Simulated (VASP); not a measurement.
Output of a VASP run:

OSZICAR:
```
       N       E                     dE             d eps       ncg     rms          rms(c)
DAV:   1     0.278430214166E+04    0.27843E+04   -0.52742E+04  5056   0.204E+03
DAV:   2     0.785524721063E+03   -0.19988E+04   -0.18942E+04  6328   0.685E+02
DAV:   3     0.119514375441E+03   -0.66601E+03   -0.63002E+03  8096   0.368E+02
DAV:   4    -0.142400987666E+03   -0.26192E+03   -0.25041E+03  8304   0.177E+02
DAV:   5    -0.201869380927E+03   -0.59468E+02   -0.59156E+02  9528   0.773E+01    0.382E+01
DAV:   6    -0.173094811677E+03    0.28775E+02   -0.17134E+02  8168   0.624E+01    0.155E+01
DAV:   7    -0.174951417899E+03   -0.18566E+01   -0.24868E+01  9712   0.291E+01    0.869E+00
DAV:   8    -0.175150319591E+03   -0.19890E+00   -0.78570E+00  9800   0.123E+01    0.452E+00
DAV:   9    -0.174798096280E+03    0.35222E+00   -0.35202E+00  8744   0.841E+00    0.723E-01
DAV:  10    -0.174818790890E+03   -0.20695E-01   -0.40922E-01  9376   0.385E+00    0.858E-01
DAV:  11    -0.174820513379E+03   -0.17225E-02   -0.61693E-02  9936   0.146E+00    0.421E-01
DAV:  12    -0.174820358104E+03    0.15527E-03   -0.21075E-02  9736   0.753E-01    0.263E-01
DAV:  13    -0.174820382720E+03   -0.24617E-04   -0.36857E-03  9528   0.395E-01    0.142E-01
DAV:  14    -0.174820363565E+03    0.19155E-04   -0.25016E-03  9024   0.231E-01    0.730E-02
DAV:  15    -0.174820347491E+03    0.16073E-04   -0.46661E-04  9216   0.132E-01    0.369E-02
DAV:  16    -0.174820343680E+03    0.38118E-05   -0.14151E-04  9848   0.568E-02    0.206E-02
DAV:  17    -0.174820342264E+03    0.14156E-05   -0.25081E-05  8680   0.315E-02    0.136E-02
DAV:  18    -0.174820338180E+03    0.40840E-05   -0.94463E-06  6784   0.171E-02    0.515E-03
DAV:  19    -0.174820337575E+03    0.60550E-06   -0.30574E-06  4368   0.124E-02
   1 F= -.17482034E+03 E0= -.17482034E+03  d E =-.207758E-15
```

OUTCAR:
```
------------------------ aborting loop because EDIFF is reached ----------------------------------------
  FORCE on cell =-STRESS in cart. coord.  units (eV):
  Direction    XX          YY          ZZ          XY          YZ          ZX
  --------------------------------------------------------------------------------------
  Total       -3.3213496     -3.0095103     -3.1142757      0.1115381     -0.0832364      0.1045941
  in kB      -19.9063533    -18.0373589    -18.6652656      0.6684983     -0.4988736      0.6268801
  external PRESSURE =     -18.8696593 kB  Pullay stress =       0.0000000 kB
  volume of cell :      267.32
      direct lattice vectors                 reciprocal lattice vectors
     5.803530000  0.000000000  0.000000000     0.172308922  0.000000000  0.000000000
     0.000000000  8.102260000  0.000000000     0.000000000  0.123422354  0.000000000
     0.000000000  0.000000000  5.685060000     0.000000000  0.000000000  0.175899639
  FREE ENERGIE OF THE ION-ELECTRON SYSTEM (eV)
  ---------------------------------------------------
  free  energy   TOTEN  =      -174.8203375745 eV

  energy  without entropy=     -174.8203375745  energy(sigma->0) =     -174.82033757
```
(Selected blocks of OUTCAR.)

**POSCAR**
```
LaScO3
1
    5.8035300000     0.0000000000     0.0000000000
    0.0000000000     8.1022600000     0.0000000000
    0.0000000000     0.0000000000     5.6850600000
La Sc O
4 4 12
Direct
  0.9571180000   0.2509950000   0.0137060000
  0.0446410000   0.7510830000   0.9888900000
  0.5473020000   0.7453140000   0.5134600000
  0.4592180000   0.2494040000   0.4902790000
  0.4969600000  -0.0029590000   0.0016560000
  0.0025530000   0.0028020000   0.4941220000
  0.0031990000   0.5050830000   0.4978270000
  0.4996760000   0.4967320000  -0.0001120000
  0.5308410000   0.2466560000   0.9005610000
  0.4599130000   0.7453290000   0.0959750000
  0.9664810000   0.7487920000   0.3969140000
  0.0324350000   0.2511230000   0.6028760000
  0.3024460000   0.9513880000   0.7049660000
  0.7039370000   0.0545360000   0.2916320000
  0.2046770000   0.0533750000   0.2038840000
  0.7942160000   0.9475450000   0.7965670000
  0.7944070000   0.5574550000   0.7964100000
  0.2009420000   0.4449160000   0.2083780000
  0.7018970000   0.4458420000   0.2948130000
  0.2971400000   0.5545880000   0.7071970000
```

**Question.** Reconstruct the remaining input files.

**Answer.** One answer among several that fit: the input of the run itself, PBE GGA, plane waves, VASP's PBE PAW potentials (set 64).

KPOINTS:
```
kpoints
0
G
 4 3 4
0 0 0
```

**INCAR**
```
ALGO = Normal
EDIFF = 1E-6
ENCUT = 400
GGA = PE
ISIF = 2
ISMEAR = 0
LASPH = .TRUE.
LCHARG = .FALSE.
LMAXMIX = 6
LREAL = Auto
LWAVE = .FALSE.
NELM = 100
PREC = Accurate
SIGMA = 0.01
SYSTEM = LaScO3
```

POTCAR, in this order: La Sc_sv O (PBE.64 set). Program: vasp_std.

At this cut-off the stress carries a Pulay error, which pulls relaxed volumes low.

The structure comes from a computed database's LaScO3 entry; how it stands against other phases isn't given here. The cell was not relaxed at this level, atoms are displaced from their ideal sites.
